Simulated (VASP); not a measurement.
Input:

```
CELL_PARAMETERS angstrom
      3.67248     0.00000     0.00000
     -1.83624     3.18046     0.00000
      0.00000     0.00000     5.60143
ATOMIC_POSITIONS crystal
  Tb 0.33068 0.66943 0.25148
  Tb 0.66932 0.33057 0.74852
```

The numbers are results of revPBE GGA, VASP's PBE PAW potentials (set 64) (plane waves; VASP 6.6.1), not measurements. Settings: 180 eV cut-off, 6×6×6 Γ-centred mesh, Fermi-Dirac smearing of 0.050 eV, potentials Tb_3.

The 4f electrons are frozen in the core of the lanthanide potential, so the 4f levels and their magnetism are missing. At this cut-off the stress carries a Pulay error, which pulls relaxed volumes low.

### Question
The ions, cell shape and volume are relaxed. What does this cell relax into?

### Answer

```
CELL_PARAMETERS angstrom
      3.66611     0.00117    -0.00009
     -1.83204     3.17556     0.00009
     -0.00013     0.00008     5.69294
ATOMIC_POSITIONS crystal
  Tb 0.33331 0.66669 0.25003
  Tb 0.66669 0.33331 0.74997
```
Space group P6_3/mmc (194), at a tolerance of 0.03 Å.

### Question
How do energy and volume change from the first to the last step?

### Answer
The energy (σ→0) changes by -2.2 meV/atom and the volume by +1.3 %, in 10 ionic steps.

The structure comes from a computed database's Tb entry; how it stands against other phases isn't given here. This run relaxes it. The atoms start slightly displaced from the sites of the hexagonal structure, and only inversion symmetry was kept, so the return to that structure wasn't imposed. The k-mesh is coarse (spacing up to 0.33 per Å, 2π included), so the numbers may not be converged in it. The run is one of a series of settings (EDIFFG = -0.01, ENCUT = 180, IBRION = 2, ISIF = 3, ISPIN removed, the spin start removed, NSW = 50, KPOINTS 6×6×6 Γ-centred mesh, POTCAR Tb_3 (PBE.64 set) against the base run), some of them coarse on purpose.
